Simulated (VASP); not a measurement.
Method: PBE GGA, VASP's PBE PAW potentials (set 64) (plane waves; VASP).

VASP input:

### INCAR
```
ALGO  =  All
EDIFF  =  1E-6
ENCUT  =  520
GGA  =  PE
ISMEAR  =  0
ISPIN  =  2
ISYM  =  0
LASPH  =  .True.
LCHARG  =  .False.
LMAXMIX  =  6
LORBIT  =  10
LREAL  =  .False.
LWAVE  =  .False.
MAGMOM  =  1
NELM  =  200
NUPDOWN  =  1
PREC  =  Normal
SIGMA  =  0.01
SYSTEM  =  Au atom
```

File KPOINTS:
```
Automatic mesh
0
Gamma
1 1 1
0 0 0
```

### POSCAR
```
Au atom
12.0
  1.0000000000   0.0000000000   0.0000000000
  0.0000000000   1.0416666667   0.0000000000
  0.0000000000   0.0000000000   1.0833333333
Au
1
direct
  0.0000000000   0.0000000000   0.0000000000
```

POTCAR, in this order: Au (PBE.64 set). Program: vasp_gam. Read from the step before: WAVECAR.

Output

OSZICAR:
```
       N       E                     dE             d eps       ncg     rms           ort
SDA:   1    -0.184891083126E+00   -0.18489E+00    0.00000E+00    10   0.349E-07   0.000E+00
SDA:   2    -0.184891094184E+00   -0.11058E-07   -0.12873E-07    10   0.636E-08  -0.105E-07
   1 F= -.18489109E+00 E0= -.18489109E+00  d E =-.111210E-11  mag=     1.0000
```

**OUTCAR**
```
------------------------ aborting loop because EDIFF is reached ----------------------------------------
  FORCE on cell =-STRESS in cart. coord.  units (eV):
  Direction    XX          YY          ZZ          XY          YZ          ZX
  --------------------------------------------------------------------------------------
  Total       -0.0147348     -0.0130333     -0.0148525     -0.0000006     -0.0000003      0.0000000
  in kB       -0.0121065     -0.0107085     -0.0122033     -0.0000005     -0.0000003      0.0000000
  external PRESSURE =      -0.0116728 kB  Pullay stress =       0.0000000 kB
  volume of cell :     1950.00
      direct lattice vectors                 reciprocal lattice vectors
    12.000000000  0.000000000  0.000000000     0.083333333  0.000000000  0.000000000
     0.000000000 12.500000000  0.000000000     0.000000000  0.080000000  0.000000000
     0.000000000  0.000000000 13.000000000     0.000000000  0.000000000  0.076923077
 POSITION                                       TOTAL-FORCE (eV/Angst)
 -----------------------------------------------------------------------------------
      0.00000      0.00000      0.00000         0.000001      0.000002     -0.000001
 -----------------------------------------------------------------------------------
    total drift:                                0.000001      0.000002     -0.000001
  FREE ENERGIE OF THE ION-ELECTRON SYSTEM (eV)
  ---------------------------------------------------
  free  energy   TOTEN  =        -0.1848910942 eV

  energy  without entropy=       -0.1848910942  energy(sigma->0) =       -0.18489109

 total charge

# of ion       s       p       d       tot
------------------------------------------
    1        0.466   0.000   9.033   9.499

 magnetization (x)

# of ion       s       p       d       tot
------------------------------------------
    1        0.466   0.000  -0.025   0.441
```
(Selected blocks of OUTCAR.)

The atom is in its ground configuration, with a full 5d shell and one unpaired 6s electron.

The cell is a free atom in a box.
